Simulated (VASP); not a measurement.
VASP runs on Rb₂HgF₄ (space group I4/mmm) share one base input (LDA (Ceperley-Alder, Perdew-Zunger), plane waves, VASP's LDA PAW potentials (set 64)) and change the settings named in each case.

### POSCAR
```
Rb2HgF4
1
   -2.3447650000     2.3447650000     7.0427830000
    2.3447650000    -2.3447650000     7.0427830000
    2.3447650000     2.3447650000    -7.0427830000
Rb Hg F
2 1 4
Direct
  0.3591400000   0.3591400000   0.0000000000
  0.6408600000   0.6408600000   0.0000000000
  0.0000000000   0.0000000000   0.0000000000
  0.1638400000   0.1638400000   0.0000000000
  0.8361600000   0.8361600000   0.0000000000
  0.0000000000   0.5000000000   0.5000000000
  0.5000000000   0.0000000000   0.5000000000
```

### INCAR
```
! general
SYSTEM =Rb2HgF4
PREC   =Accurate
ENCUT  =400
LREAL  =.FALSE.
LASPH  =.TRUE.

! electronic loop
EDIFF  =1E-6
NELM   =100
ALGO   =Normal
LMAXMIX=6

! smearing
ISMEAR =-1
SIGMA  =0.01

! ions
ISIF   =2

! output
LWAVE  =.FALSE.
LCHARG =.FALSE.
```

**KPOINTS**
```
Automatic mesh
0
Gamma
5 5 5
0 0 0
```

POTCAR, in this order: Rb_sv Hg F (LDA.64 set). Program: vasp_std.

```csv
change,E(σ→0) (eV/atom),pressure (GPa)
base run,-3.9210,-9.91
"GGA = PS, POTCAR Rb_sv Hg F (PBE.64 set)",-3.6507,[?]
"GGA_COMPAT = .FALSE., LNONCOLLINEAR = .TRUE., LSORBIT = .TRUE., MAGMOM = 0.0 0.0 0.0 0.0 0.0 0.0 0.0 0.0 0.0 0.0 0.0 0.0 0.0 0.0 0.0 0.0 0.0 0.0 0.0 0.0 0.0, program vasp_ncl",-3.9620,-9.97
KPOINTS 7×7×7 Γ-centred mesh,-3.9211,-9.90
```

Task: Fill in the missing entries.

Result: 
- GGA = PS, POTCAR Rb_sv Hg F (PBE.64 set), pressure (GPa): -7.57

Energies of different potentials or functionals have different zeros.  Unless said otherwise, spin-orbit coupling is left out, though it shifts the bands of the heavy elements here. At 400 eV the pressure can carry a Pulay error.

Left out are runs that ran out of time, are held back, or changed the cell or the kind of run, fixed moments of cells without a moment, rows past the twelfth, gaps on odd meshes, pressures of charged cells and columns that move by less than the noise.

The structure comes from a computed database's Rb2HgF4 entry; how it stands against other phases isn't given here. The cell was not relaxed at this level, its lattice was scaled by up to 2.5 %.
